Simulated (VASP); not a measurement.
Take CaSe (rock salt), without spin-orbit terms, in VASP with PAW potentials, and its band gap. The mesh is coarse and the basis finite, so the quasiparticle values are not converged.

### Question
One run gives 2.53 eV. Which level is it?
(A) PBE-D3(BJ) (own cell)
(B) r2SCAN (own cell)
(C) evGW0@PBE (starting cell)
(D) PBEsol (own cell)

### Answer
B, r2SCAN (own cell).  The others give 1.88 (PBEsol (own cell)), 1.98 (PBE-D3(BJ) (own cell)), 4.07 (evGW0@PBE (starting cell)).

Only levels that ran to the end are used. Left out are those held back, those with too coarse a band path, GW runs whose mesh misses a band edge, hybrids' fits of cells that aren't cubic and levels without matching references; a question may draw on a part of the rest.

The compound is CaSe in the rock salt structure.
